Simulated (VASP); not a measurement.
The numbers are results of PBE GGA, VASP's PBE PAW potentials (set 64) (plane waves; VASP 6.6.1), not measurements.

The input files of a VASP run:

### KPOINTS
```
Automatic mesh
0
Gamma
6 6 6
0 0 0
```

### INCAR
```
SYSTEM = SiC
PREC = Normal
ENCUT = 500
EDIFF = 1E-8
NELM = 1
ALGO = Exact
LREAL = .FALSE.
LASPH = .TRUE.
ISMEAR = 0
SIGMA = 0.01
GGA = PE
LWAVE = .TRUE.
LCHARG = .FALSE.
NBANDS = 120
LOPTICS = .TRUE.
```

POSCAR:
```
SiC
1.0
  0.0000000000   2.1800000000   2.1800000000
  2.1800000000   0.0000000000   2.1800000000
  2.1800000000   2.1800000000   0.0000000000
Si C
1 1
direct
  0.0000000000   0.0000000000   0.0000000000
  0.2500000000   0.2500000000   0.2500000000
```

POTCAR, in this order: Si_GW C_GW_new (PBE.64 set). Program: vasp_std. Read from the step before: WAVECAR.

The run wrote:

**OUTCAR**
```
 ion  position               nearest neighbor table
   1  0.000  0.000  0.000-   2 1.89   2 1.89   2 1.89   2 1.89
   2  0.250  0.250  0.250-   1 1.89   1 1.89   1 1.89   1 1.89
  LATTYP: Found a face centered cubic cell.
 ALAT       =     4.3600000000
 Subroutine PRICEL returns:
 Original cell was already a primitive cell.
 Subroutine GETGRP returns: Found 24 space group operations
The static configuration has the point symmetry T_d .
The dynamic configuration has the point symmetry T_d .
 Subroutine INISYM returns: Found 24 space group operations
 Subroutine IBZKPT returns following result:
 Found     16 irreducible k-points:

 Following reciprocal coordinates:
            Coordinates               Weight
  0.000000  0.000000  0.000000      1.000000
  0.166667  0.000000  0.000000      8.000000
  0.333333  0.000000  0.000000      8.000000
  0.500000  0.000000  0.000000      4.000000
  0.166667  0.166667  0.000000      6.000000
  0.333333  0.166667  0.000000     24.000000
  0.500000  0.166667  0.000000     24.000000
 -0.333333  0.166667  0.000000     24.000000
 -0.166667  0.166667  0.000000     12.000000
...
```

### OSZICAR
```
       N       E                     dE             d eps       ncg     rms          rms(c)
DIA:   1    -0.150352066155E+02   -0.15035E+02    0.00000E+00     0   0.000E+00
   1 F= -.15035207E+02 E0= -.15035207E+02  d E =-.814955-118
 imaginary and real dielectric function
```

**OUTCAR**
```


 plasma frequency squared (from intraband transitions) (eV^2)
  --------------------------------------------------------------------------------------
       0.000       0.000      -0.000
       0.000       0.000       0.000
      -0.000       0.000       0.000

 plasma frequency squared (from interband transitions, int dw w eps(2)(w)) (eV^2)
  --------------------------------------------------------------------------------------
     543.645       0.000       0.000       0.000      -0.000      -0.000
       0.000      -0.000     543.645       0.000       0.000      -0.000
      -0.000       0.000       0.000       0.000     543.645       0.000
```
(Selected blocks of OUTCAR.)

### OUTCAR
```
 val. band max:        8.5636435317   @ k =   0.0000   0.0000   0.0000

 cond. band min:       9.9115170155   @ k =   0.5000   0.5000   0.0000



 k-point     1 :       0.0000    0.0000    0.0000
  band No.  band energies     occupation
      1      -6.8377      2.00000
      2       8.5636      2.00000
      3       8.5636      2.00000
      4       8.5636      2.00000
      5      14.7811      0.00000
      6      15.8461      0.00000
      7      15.8461      0.00000
      8      15.8461      0.00000
      9      23.0383      0.00000
     10      23.0383      0.00000
     11      24.9984      0.00000
     12      25.8120      0.00000
     13      25.8120      0.00000
     14      25.8120      0.00000
     15      32.0504      0.00000
     16      42.1566      0.00000
     17      42.1566      0.00000
     18      42.1566      0.00000
     19      50.0403      0.00000
     20      50.0403      0.00000
     21      50.0403      0.00000
     22      51.3104      0.00000
     23      51.3104      0.00000
     24      55.9130      0.00000
     25      55.9130      0.00000
     26      55.9130      0.00000
     27      68.0376      0.00000
     28      68.4938      0.00000
     29      68.4938      0.00000
     30      68.4938      0.00000
     31      70.6851      0.00000
     32      70.6851      0.00000
     33      71.0966      0.00000
     34      71.0966      0.00000
     35      71.0966      0.00000
     36      77.8705      0.00000
     37      77.8705      0.00000
     38      78.1737      0.00000
     39      79.1183      0.00000
     40      79.1183      0.00000
     41      79.1183      0.00000
     42      80.4958      0.00000
     43      80.4958      0.00000
     44      80.4958      0.00000
     45      81.5964      0.00000
     46      81.5964      0.00000
     47      81.5964      0.00000
     48      81.6594      0.00000
     49      81.6594      0.00000
     50      81.6594      0.00000
     51      87.2553      0.00000
     52      87.2553      0.00000
...
```

This step diagonalises the Hamiltonian once, starting from the orbitals of the step before, to get many empty bands. It does not iterate the density to self-consistency itself, so its total energy is only as good as the orbitals it read.

The compound is SiC in the zinc blende structure. The cell was not relaxed at this level.
